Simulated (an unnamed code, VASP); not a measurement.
# Cross-check of Ge4H3 (zigzag Ge ribbon N=2 H/H2 edges) between VASP and the unnamed code

Wanted: the spread between two codes on one cell, functional and k mesh. Of the first pair: The structure shown is the start of the unnamed-code relaxation below; VASP solves that cell, so the two are compared at the walk's first step.

Calculated with the unnamed code; plane waves, with VASP 6.6.1 beside it; PBE.

## 1. Starting point

The cell holds 7 atoms: 3 H and 4 Ge. Its edges and angles: a = 14.154 Å, b = 9.464 Å, c = 4.088 Å, α = 90.0°, β = 90.0°, γ = 90.0°. Vacuum lies along a and b. The structure's axis is c.

## 2. The unnamed code: relaxation, PBE

The unnamed code runs on its default PAW (the set named soft_2) files.

The two programs are compared at the cell with which this relaxation starts, whose forces are those of its first step.

Input file input.yaml:

```yaml
crystal:
  lattice:
    - [14.154, 0.0, 0.0]
    - [0.0, 9.464, 0.0]
    - [0.0, 0.0, 4.0876399059]
  atoms:
    - { symbol: H, position: [0.247279921, 0.57079459, 0.0] }
    - { symbol: Ge, position: [0.353963544, 0.57079459, 0.0], spin: 0.5 }
    - { symbol: Ge, position: [0.68743818, 0.5, 0.0], spin: -0.5 }
    - { symbol: H, position: [0.752720079, 0.630177515, 0.0] }
    - { symbol: H, position: [0.752720079, 0.369822485, 0.0] }
    - { symbol: Ge, position: [0.437332203, 0.5, 0.5] }
    - { symbol: Ge, position: [0.604069521, 0.57079459, 0.5] }
magnetization:
  spin_polarized: true
kpoints:
  mp_grid: { grid: [1, 1, 20] }
scf:
  occupations: { method: fermi_dirac, width: 0.05 }
hamiltonian:
  xc: pbe
relax:
  cell: { fix: [a, b, alpha, beta, gamma] }
  max_steps: 60
```

Launch:

```bash
> dft run input.yaml --threads 8 --pin off --max-ram 16384MiB --backend cpu --events-out ev --progress --plain --runs-dir out
```

Numbers of over 12 decimals in the logs are rounded to 6 here.

The log of the run:

```text
Engine: dft, x86_64-unknown-linux-gnu
Pseudopotentials: kind: paw
Pseudopotential: H, paw, valence charge 1, recommended cutoff 420 eV (normal), H.paw
Pseudopotential: Ge, paw, valence charge 14, recommended cutoff 420 eV (normal), Ge.paw
Functional definition: PBE
  parameter kappa = 0.804
  parameter beta = 0.066725
  exchange = pbe_x(kappa = kappa, mu = beta*pi^2/3)
  correlation = pbe_c(beta = beta)
Crystal: 7 atoms, lattice volume = 547.553 Å³
Basis set: ecut = 420 eV, 10685 PW (Γ), exchange–correlation on 192×128×60 points (8 copies of the dense FFT grid, shifted against one another)
Bands: 37, of which v1, the nominal top of the filled ones, is band 30 counted from 1 (29 counted from 0)
Symmetry: 2 space group operations
Space group: Pm (ITA 6), of the structure as read, at distance tolerance 8.2e-5 Å
Magnetic group: BNS 6.18 (UNI 25), of the structure as read, at distance tolerance 8.2e-5 Å
k-points: 11 of 20
Non-local potential: H, projectors of the file, l = 0: 2, l = 1: 1
Non-local potential: Ge, projectors of the file, l = 0: 2, l = 1: 2, l = 2: 3, l = 3: 1
PAW form: soft (Blöchl's): semilocal exchange-correlation on the pseudo side does not see the compensation charge
PAW one-centre angular grid: H, 110 points (default); XC on 64 Gauss nodes
PAW one-centre angular grid: Ge, 590 points (default); XC on 64 Gauss nodes
Initial density: superposition of atomic densities (neutral atoms: chi_scale 0, normalization atom)
Starting moments: Σ|m| = 1 μB on 2 of 7 sites
Starting magnetic order: compensated ferrimagnet; no operation exchanges its spin sublattices
Initial wavefunctions: pseudopotential atomic-orbital guess
Functional: x = pbe(κ = 0.804, μ = 0.219515), c = pbe(β = 0.066725)
SCF iter   1: F=—  HF=-17225.503911 eV  |F-HF|=—  |Δ(HF+E_count)|=         —  Δρ=1.91e-2 (↑1.91e-2 ↓1.86e-2)  dr2=3.73e0  dr2_m=9.75e-1  M=0.027 μB ∫|m|=0.093 μB  β_m=0.30  ethr=3.10e-3  ⟨swp⟩=8.2  Hψ=3664  notcnv=0
preconditioner: auto → LDOS  [metal: Δε(μ)=0.024 eV  Ē_g=8.696 eV  σ=0.050 eV  W_gap=0.12  n_scr=58 (ndim 8)  ℏωp=6.9 eV  f_vac=0.661  D(μ)=2.08/eV (n_scr^D=8)]
spin=Collinear: LDOS preconditioning applied to the charge; magnetization (m = ρ↑ − ρ↓) channel mixes plain (no charge-response kernel on spin).
SCF iter   2: F=—  HF=-17224.936118 eV  |F-HF|=—  |Δ(HF+E_count)|=   5.68e-1  Δρ=1.32e-2 (↑1.32e-2 ↓1.28e-2)  dr2=1.82e0  dr2_m=4.82e-1  M=0.028 μB ∫|m|=0.079 μB  β_m=0.30  ethr=3.10e-3  ⟨swp⟩=2.3  Hψ=1098  notcnv=0  defer=44
SCF iter   3: F=—  HF=-17224.443448 eV  |F-HF|=—  |Δ(HF+E_count)|=   4.93e-1  Δρ=7.34e-3 (↑7.34e-3 ↓7.05e-3)  dr2=1.81e-1  dr2_m=2.40e-1  M=0.043 μB ∫|m|=0.081 μB  β_m=0.30  ethr=3.09e-3  ⟨swp⟩=3.5  Hψ=1168  notcnv=0  defer=44
SCF iter   4: F=—  HF=-17224.437232 eV  |F-HF|=—  |Δ(HF+E_count)|=   6.22e-3  Δρ=4.96e-3 (↑4.96e-3 ↓4.89e-3)  dr2=3.56e-2  dr2_m=1.18e-1  M=0.057 μB ∫|m|=0.084 μB  β_m=0.30  ethr=3.06e-4  ⟨swp⟩=3.7  Hψ=1354  notcnv=0  defer=38
SCF iter   5: F=—  HF=-17224.442179 eV  |F-HF|=—  |Δ(HF+E_count)|=   4.95e-3  Δρ=3.48e-3 (↑3.48e-3 ↓3.43e-3)  dr2=9.26e-3  dr2_m=5.88e-2  M=0.072 μB ∫|m|=0.092 μB  β_m=0.30  ethr=6.03e-5  ⟨swp⟩=2.0  Hψ=1021  notcnv=0  defer=38
SCF iter   6: F=—  HF=-17224.445984 eV  |F-HF|=—  |Δ(HF+E_count)|=   3.80e-3  Δρ=2.42e-3 (↑2.41e-3 ↓2.42e-3)  dr2=8.08e-4  dr2_m=2.92e-2  M=0.087 μB ∫|m|=0.103 μB  β_m=0.30  ethr=1.57e-5  ⟨swp⟩=2.0  Hψ=1026  notcnv=0  defer=38
Mixer restart at iter 6: flushing history
spin-set hold released at iteration 6 (site moments contracting): the magnetisation degrees of freedom join the quasi-Newton model from the next iteration; the mixer history was flushed
SCF iter   7: F=—  HF=-17224.447562 eV  |F-HF|=—  |Δ(HF+E_count)|=   1.58e-3  Δρ=1.71e-3 (↑1.70e-3 ↓1.71e-3)  dr2=5.09e-4  dr2_m=1.45e-2  M=0.101 μB ∫|m|=0.115 μB  β_m=0.65  ethr=1.37e-6  ⟨swp⟩=1.3  Hψ=869  notcnv=0  defer=38
SCF iter   8: F=—  HF=-17224.450077 eV  |F-HF|=—  |Δ(HF+E_count)|=   2.52e-3  Δρ=2.37e-4 (↑2.16e-4 ↓2.37e-4)  dr2=1.05e-4  dr2_m=2.49e-4  M=0.177 μB ∫|m|=0.193 μB  β_m=0.82  ethr=8.62e-7  ⟨swp⟩=2.0  Hψ=1472  notcnv=0  defer=38
SCF iter   9: F=—  HF=-17224.451317 eV  |F-HF|=—  |Δ(HF+E_count)|=   1.24e-3  Δρ=3.04e-4 (↑2.98e-4 ↓3.04e-4)  dr2=4.11e-4  dr2_m=4.38e-4  M=0.242 μB ∫|m|=0.265 μB  β_m=0.91  ethr=1.77e-7  ⟨swp⟩=2.6  Hψ=1449  notcnv=0  defer=38  recentre
[...]
preconditioner: auto → Resta (q_TF=auto, 1.884 Å⁻¹)  ε∞=1.7  [insulator: Δε(μ)=0.540 eV  Ē_g=8.297 eV  σ=0.050 eV  W_gap=0.99  n_scr=58 (ndim 8)  ℏωp=6.9 eV  f_vac=0.703  D(μ)=0.06/eV (n_scr^D=0)  ε∞_Penn≈1.7  vacuum switching on, ρ_ref=5.0e-3 e/Å³]
spin=Collinear: Resta preconditioning applied to the charge; magnetization (m = ρ↑ − ρ↓) channel mixes plain (no charge-response kernel on spin).
[...]
SCF iter   7: F=—  HF=-17224.705815 eV  |F-HF|=—  |Δ(HF+E_count)|=   6.57e-9  Δρ=3.59e-7 (↑3.59e-7 ↓3.03e-7)  dr2=1.02e-9  dr2_m=3.51e-10  M=0.997 μB ∫|m|=1.193 μB  β_m=0.62  ethr=2.26e-11  ⟨swp⟩=2.5  Hψ=1261  notcnv=0
[...]
Initial wavefunctions: pseudopotential atomic-orbital guess (no wavefunctions were taken with the density)
iter 1 solved again at ethr=1.20e-7 eV; its pass at ethr=3.10e-3 eV (dr2=7.07e-5 eV) is discarded
SCF iter   1: F=—  HF=-17224.705461 eV  |F-HF|=—  |Δ(HF+E_count)|=         —  Δρ=2.93e-6 (↑2.93e-6 ↓2.83e-6)  dr2=2.09e-8  dr2_m=1.13e-10  M=0.997 μB ∫|m|=1.193 μB  β_m=0.30  ethr=1.20e-7  ⟨swp⟩=3.0  Hψ=5720  notcnv=0
eigensolver tolerance schedule: the retry pair's looser diagonalisation over-reported the residual by 3386.37 of it (diagonalisation noise at 0.15 of the residual, at the tolerance the schedule requests for it); recorded, not acted on — ethr = c·dr2/N_el stays at c = 1.0e-1
preconditioner: auto → Resta (q_TF=auto, 1.884 Å⁻¹)  ε∞=1.7  [insulator: Δε(μ)=0.541 eV  Ē_g=8.295 eV  σ=0.050 eV  W_gap=0.99  n_scr=58 (ndim 8)  ℏωp=6.9 eV  f_vac=0.703  D(μ)=0.06/eV (n_scr^D=0)  ε∞_Penn≈1.7  vacuum switching on, ρ_ref=5.0e-3 e/Å³]
spin=Collinear: Resta preconditioning applied to the charge; magnetization (m = ρ↑ − ρ↓) channel mixes plain (no charge-response kernel on spin).
SCF iter   2: F=—  HF=-17224.705529 eV  |F-HF|=—  |Δ(HF+E_count)|=   6.78e-5  Δρ=2.05e-6 (↑2.05e-6 ↓1.96e-6)  dr2=9.12e-9  dr2_m=4.34e-11  M=0.997 μB ∫|m|=1.193 μB  β_m=0.52  ethr=3.54e-11  ⟨swp⟩=3.0  Hψ=1542  notcnv=0
SCF iter   3: F=—  HF=-17224.705529 eV  |F-HF|=—  |Δ(HF+E_count)|=   7.13e-8  Δρ=5.16e-7 (↑5.16e-7 ↓5.09e-7)  dr2=1.14e-9  dr2_m=6.07e-12  M=0.997 μB ∫|m|=1.193 μB  β_m=0.57  ethr=1.55e-11  ⟨swp⟩=2.0  Hψ=1466  notcnv=0
SCF iter   4: F=—  HF=-17224.705529 eV  |F-HF|=—  |Δ(HF+E_count)|=   3.78e-9  Δρ=1.36e-7 (↑1.28e-7 ↓1.36e-7)  dr2=1.77e-10  dr2_m=2.27e-12  M=0.997 μB ∫|m|=1.193 μB  β_m=0.56  ethr=1.93e-12  ⟨swp⟩=2.0  Hψ=1471  notcnv=0
SCF iter   5: F=—  HF=-17224.705529 eV  |F-HF|=—  |Δ(HF+E_count)|=  2.69e-10  Δρ=3.88e-8 (↑3.45e-8 ↓3.88e-8)  dr2=1.00e-10  dr2_m=1.00e-12  M=0.997 μB ∫|m|=1.193 μB  β_m=0.47  ethr=1.00e-12  ⟨swp⟩=4.0  Hψ=2394  notcnv=0
SCF iter   6: F=-17224.705529 eV  HF=-17224.705529 eV  |F-HF|=3.64e-12  |Δ(HF+E_count)|=  3.27e-11  Δρ=2.71e-8 (↑1.94e-8 ↓2.71e-8)  dr2=3.53e-12  dr2_m=4.67e-13  M=0.997 μB ∫|m|=1.193 μB  ethr=1.00e-12  ⟨swp⟩=4.0  Hψ=2193  notcnv=0
the starting moments, 1 μB in size (2 sites), cancel, and the state that the SCF closed on does not: its net magnetisation is 1.0e0 μB in size, over 0.1 of its absolute magnetisation of 1.1e0 μB.
SCF 16 converged in 6 iterations: F = -17224.705529 eV  dr2 = 3.53e-12
relax step  16: F+E_penalty+E_count = -17224.70552874 eV  Δ(F+E_penalty+E_count) = +2.860e-4 eV  max|allowed force component| = 2.282e-3 eV/Å  Δτ_max = 0.0000 Å  P = +0.006 GPa  Ω = 544.500 Å³  fix = [a, b, alpha, beta, gamma]  reactions: a -0.000, b +0.012 GPa; gamma +0.001 GPa/rad  stress off target by 7.60e-3 GPa on what of the cell is left free  SCF on the basis re-selected at this cell (its energy is not comparable with the rows above)  (6 SCF iters)
basis re-selected at this cell: Δ(F+E_penalty+E_count) = +2.860e-4 eV, ΔP = -0.000 GPa vs the last step (what re-selecting the basis moved, of the pressure what is left beyond the Pulay correction that the steps carried, after the strain that the cell walked since its last selection, with what the two solves' SCF thresholds leave and, on support functions, any second-order correction that the steps lacked; it is no m [...]
SCF converged after 6 iterations
Magnetization: 0.9972 μB (29.9986 up, 29.0014 down)
Absolute magnetization: 1.1994 μB (∫|ρ↑−ρ↓|, with the PAW one-centre terms)
Spin contamination: 0.0213 ħ² per cell (⟨S²⟩ above its minimum at these occupations)
Per-site moments (μB) at R_I (Å): [(0.00504406, 0.644976), (0.025873, 0.644976), (0.00399802, 0.639053), (-0.000870143, 0.639053), (0.039127, 0.641582), (-0.013853, 0.988873), (0.159899, 0.988873)]
Free energy (F): -17224.705529 eV
Harris-Foulkes:  -17224.705529 eV  (|F-HF|=3.64e-12)
Internal energy: -17224.704525 eV  (E = F + TS)
E sigma→0 (E₀):  -17224.705027 eV
Entropy (-TS):   -0.001004 eV (-0.143 meV/atom)
Fermi energy:    -2.345575 eV
--- Per-component energies (eV) ---
  E_band       = -1201.557222
  E_kinetic    = 480.284528
  E_local      = -23300.791244  (includes V_loc(G=0)·N_el)
  E_nonlocal   = 1677.084081
  E_hartree    = 10739.814457
  E_xc         = -324.897455
  E_vxc        = -287.046604  (∫ρ·V_xc dr)
  E_paw        = -8079.370853  (= ΣΔE_a)
  E_vpaw       = -1250.714506  (= ΣTr[D̂ρ^β])
  E_aug_tail   = -0.002522  (compensation charges beyond the density's cutoff)
  E_ewald      = 1583.174483
  E_smearing   = -0.001004  (= −TS)
  E_closure    = -0.000000  (closes the sum)
  Σ components = -17224.705529   (vs F -17224.705529, Δ=0.00e0)
--- Forces (eV/Å), atoms counted from 1 ---
  atom   1  H      0.00042769     0.00094587     0.00000000
  atom   2  Ge    -0.00152748    -0.00183606    -0.00000000
  atom   3  Ge     0.00077343     0.00010022     0.00000000
  atom   4  H      0.00037024    -0.00073568     0.00000000
  atom   5  H     -0.00066982     0.00083324    -0.00000000
  atom   6  Ge    -0.00010039     0.00228233    -0.00000000
  atom   7  Ge     0.00072710    -0.00158960     0.00000000
  max |Σ_I F_I| component: 7.55e-7 eV/Å
--- Stress (GPa, compression-positive) ---
       -0.000397      -0.001097       0.000000
       -0.001097       0.011696      -0.000000
        0.000000      -0.000000       0.007597
  P = ⅓ Tr σ = 0.0063 GPa (0.063 kbar)
--- Relaxed structure (15 steps of the walk, 12 accepted, 1 SCFs on fresh bases) ---
  F+E_penalty+E_count = -17224.70552874 eV   max|allowed force component| = 2.282e-3 eV/Å   (the final SCF, on the basis selected at the relaxed cell)
  cell:  # Å, volume = 544.5000 Å³
    - [14.154, 0, 0]
    - [0, 9.464, 0]
    - [0, 0, 4.064845]
  atoms:
    - { symbol: H, position: [0.255193, 0.517851, -1.3609022504399469e-17] }
    - { symbol: Ge, position: [0.358272, 0.577259, 1.66164799554765e-18] }
    - { symbol: Ge, position: [0.687416, 0.529412, 7.560181937407616e-18] }
    - { symbol: H, position: [0.783727, 0.607188, -5.9094070564592834e-18] }
    - { symbol: H, position: [0.710230, 0.368649, -3.017228523878884e-19] }
    - { symbol: Ge, position: [0.440402, 0.514213, 0.500000] }
    - { symbol: Ge, position: [0.600283, 0.597812, 0.500000] }
```

Elapsed: 55 s, on 8 threads of Intel Xeon Platinum 8559C (Emerald Rapids), shared host; peak memory 1.4 GiB.

(Continued in part 2 of 2.)

[Lines on the potential files, build, host, timing and source positions are cut from VASP's logs without a mark.]

[Logs are printed without paths, hosts, clocks, repeated set-up lines and the standing remarks that a program may print on its own settings, such as how far it seeks lower states.]

[Hosts, paths, dates, database ids (printed as entryN), source tags and the programs' standing remarks are cut or masked in the printed files.]

[VASP runs that did not converge can be left out without a line of their own.]
